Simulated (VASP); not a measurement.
TiN (rock salt) is relaxed at rising pressure, each step from the one before. Symmetry mostly holds the structure type, and other phases were not tried. The k-mesh is the same at every pressure.

Here is the system:

```
TiN
1.0
    0.00000     2.10317     2.10317
    2.10317     0.00000     2.10317
    2.10317     2.10317     0.00000
Ti N
1 1
Direct
  0.00000   0.00000   0.00000
  0.50000   0.50000   0.50000
```

Computed with PBEsol GGA, VASP's PBE PAW potentials (set 64) (plane waves; VASP). Run with 620 eV cut-off, 15×15×15 Γ-centred mesh, first-order Methfessel-Paxton smearing of 0.10 eV, potentials Ti_sv N.

```
P (GPa)  V (Å³/atom)  H − H(0) (eV/atom)  space group  gap on the mesh (eV)    k-mesh
-------  -----------  ------------------  -----------  --------------------  --------
0               9.30               0.000        Fm-3m                  0.00  15×15×15
5               9.15               0.288        Fm-3m                  0.00  15×15×15
10               ___                 ___        Fm-3m                  0.00  15×15×15
20              8.77               1.127        Fm-3m                  0.00  15×15×15
30               ___                 ___        Fm-3m                  0.00  15×15×15
45              8.27               2.455        Fm-3m                  0.00  15×15×15
```

Question: Fill in the missing entries.

Answer: 
- 30, V (Å³/atom): 8.55
- 30, H − H(0) (eV/atom): 1.668
- 10, V (Å³/atom): 9.01
- 10, H − H(0) (eV/atom): 0.572

Pressures at which the relaxation failed are left out.

The compound is TiN in the rock salt structure. The electron count is odd and the run is not spin-polarised, which forces a metal.
